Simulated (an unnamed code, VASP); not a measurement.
**One calculation of TeWS, two programs**

Contents of INCAR:

```
PREC = Accurate
ENCUT = 520
EDIFF = 1E-6
ISMEAR = 0
SIGMA = 0.05
LREAL = F
LASPH = T
NELM = 60
ALGO = Normal
ISIF = 2
LWAVE = F
LCHARG = F
LDIPOL = T
IDIPOL = 3
DIPOL = 0.5 0.5 0.406
GGA = PE
IVDW = 12
NBANDS = 35
```

File KPOINTS:

```
regular mesh
0
Gamma
  9 9 1
```

POSCAR

```
TeWS
1.0
    3.3296719274      0.0000000000      0.0000000000
   -1.6648359637      2.8835804754      0.0000000000
    0.0000000000      0.0000000000     24.3129140307
W S Te
2 2 2
Direct
    0.0000000000      0.0000000000      0.2640031872
    1.0000000000      2.0000000000      0.5599963785
    0.3333333333      0.6666666667      0.3251957789
    0.6666666667      1.3333333333      0.6211889703
    0.3333333333      0.6666666667      0.1850868223
    0.6666666667      1.3333333333      0.4810800137
```

Input for the unnamed code:

```yaml
crystal:
  lattice:
    - [3.3296719274, 0.0, 0.0]
    - [-1.6648359637, 2.8835804754, 0.0]
    - [0.0, 0.0, 24.3129140307]
  atoms:
    - { symbol: W, position: [0.0, 0.0, 0.2640031872] }
    - { symbol: S, position: [0.3333333333, 0.6666666667, 0.3251957789] }
    - { symbol: Te, position: [0.3333333333, 0.6666666667, 0.1850868223] }
    - { symbol: W, position: [1.0, 2.0, 0.5599963785] }
    - { symbol: S, position: [0.6666666667, 1.3333333333, 0.6211889703] }
    - { symbol: Te, position: [0.6666666667, 1.3333333333, 0.4810800137] }
basis:
  ecutwfc: 420
kpoints:
  mp_grid: { grid: [9, 9, 1] }
hamiltonian:
  xc: pbe
  dispersion: d3bj
scf:
  occupations: { method: gaussian, width: 0.05 }
output:
  forces: true
  eigenvalues: true
efield:
  axis: 3
  dipole_correction: true
  ramp_width: 0.04
```

Alike in both runs: task single point; functional PBE; dispersion D3(BJ); k mesh 9 × 9 × 1; occupations gaussian, width 0.05 eV; no spin polarisation.

```csv
,VASP,unnamed code
version,VASP 6.6.1,unnamed code
potentials or method,"VASP PAW PBE potentials, release 64 (W_sv, S, Te)","scalar-relativistic, plane waves, PAW"
plane-wave cutoff (eV),520,420
valence electrons in the cell,52,72
```

VASP gave:

| Item | Value |
| --- | --- |
| gap on the k mesh at the Fermi level (eV) | 0.19 |
| least direct gap on the mesh (eV) | 0.44 |
| rms of the force components (eV/Å) | 0.037 |

**Question.** What did the unnamed code give for the same quantities?

**Answer.** gap on the k mesh at the Fermi level (eV): 0.16; least direct gap on the mesh (eV): 0.43; rms of the force components (eV/Å): 0.033.

The two sets of potentials don't hold the same shells in valence.

Caveats: spin-orbit coupling is left out, which moves the levels of the heavy elements.

Run times:

|  | unnamed code | VASP |
| --- | --- | --- |
| wall time | 9.9 s | not given |
| run on | 1 thread | 1 core |
| processor | Intel Xeon Platinum 8375C (Ice Lake) | Intel Xeon 6975P-C (Granite Rapids) |
| launch command | `dft run input.yaml --threads 1 --pin off --max-ram 3072MiB --backend cpu --events-out ev --progress --plain --runs-dir out` | `mpirun -np 1 vasp_std > vasp.out` |

Each time is that of a single run on a host shared with other jobs, which can slow it. A run may also have computed things that aren't shown. The unnamed code was a development build. These times show the scale of the cost.
